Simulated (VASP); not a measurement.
Nb2W:

```
Nb W
1.0
     4.14485    0.00000    0.00000
     0.00000    4.14485    0.00000
     0.00000    0.00000    2.73045
Nb W
2 1
Cartesian
  0.0000 2.0724 1.3652
  2.0724 0.0000 1.3652
  0.0000 0.0000 0.0000
```

The cell was built by a generator and needn't be a form met in nature.

| Property | Result |
| --- | --- |
| Program | VASP 6.6.1 |
| Task | relaxation of cell and atoms |
| Functional | PBE |
| Potentials or basis | VASP PAW PBE potentials, release 64 (Nb_sv, W_sv) |
| Cutoff | 600 eV |
| k mesh | 4 × 4 × 6 |
| Occupations | gaussian, width 0.1 eV |
| Spin | no spin polarisation |

At the start: pressure 76.7 GPa; volume 15.64 Å³/atom.

Task: How do energy, volume and symmetry change on relaxing?

Result: Over 10 steps the energy falls by 1008.2 meV/atom and the volume is 20.53 Å³/atom (+31.3 %); space group P4/mmm (No. 123, to 0.05 Å).

The path:
```tsv
step	energy change (eV)	largest force (eV/Å)	pressure (GPa)	volume (Å³)
1	0.0000	0.0000	76.66	46.91
2	5.4268	0.0000	-26.69	117.73
3	-2.8803	0.0000	-9.23	65.83
4	-2.9841	0.0000	-3.15	63.03
5	-2.9929	0.0000	-0.58	62.00
6	-2.9919	0.0000	-1.43	62.33
7	-3.0240	0.0000	-0.68	61.85
8	-3.0240	0.0000	-0.68	61.84
9	-3.0232	0.0000	1.12	61.18
10	-3.0246	0.0000	-0.02	61.58
```

Final structure:
```
Nb W
1.0
     4.42761    0.00000    0.00000
     0.00000    4.42761    0.00000
     0.00000    0.00000    3.14137
Nb W
2 1
Cartesian
  0.0000 2.2138 1.5707
  2.2138 0.0000 1.5707
  0.0000 0.0000 0.0000
```

Caveat: the k mesh is coarse (spacing up to 0.38 Å⁻¹), so the values aren't converged; the volume moved by over 15 % at a fixed basis, so the end points are rough.

The PBE cell relaxation behind this (3 atoms in its input) took 9.2 min on one MPI rank of AMD EPYC 7R13 (Zen 3). The command was `mpirun -np 1 vasp_std > vasp.out`. The host was shared with other jobs, which can slow a run.
